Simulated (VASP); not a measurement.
A run of VASP 6.6.1:

INCAR

```
ALGO = Fast
EDIFF = 1E-7
ENCUT = 520
GGA = PE
ISIF = 2
ISMEAR = -1
LASPH = T
LCHARG = F
LREAL = F
LWAVE = F
NBANDS = 40
NELM = 60
PREC = Accurate
SIGMA = 0.05
```

The input KPOINTS:

```
k-points
0
Gamma
  3 3 3
```

POSCAR

```
K2OsCl4O
1.0
   -3.4101610000      3.4692450000      4.4648480000
    3.4818250000     -3.3563480000      4.4319100000
    3.4808770000      3.4270630000     -4.3746670000
K Os O Cl
2 1 1 4
Direct
    0.7372495839      0.2509315444      0.4614208010
    0.2870167106      0.7049433430      0.4968399738
    1.0161977689      0.0067416661      1.0048751215
    0.1764395323      0.2541875009      0.0075644203
    0.1943968095      0.2025897855      0.4600025334
    0.1586857548      0.7167279949     -0.0104115942
    0.7498839341      0.7650348231      0.5065515310
    0.6525980698      0.2901669818      0.9655862114
```

Potentials or basis: VASP PAW PBE potentials, release 64 (K_sv, Os, O, Cl).

Command:

```sh
$ cat potpaw_PBE.64/K_sv/POTCAR potpaw_PBE.64/Os/POTCAR potpaw_PBE.64/O/POTCAR potpaw_PBE.64/Cl/POTCAR > POTCAR
$ mpirun -np 1 vasp_std > vasp.out
```

Hardware: 1 thread of AMD EPYC 9R45 (Zen 5), on a shared host.

**Question.** Estimate the wall time of this run.

**Answer.** Wall time 3.8 min on 1 thread of AMD EPYC 9R45 (Zen 5) (shared host), peak memory 0.39 GiB. Counts: scf iterations 25, k points 14.
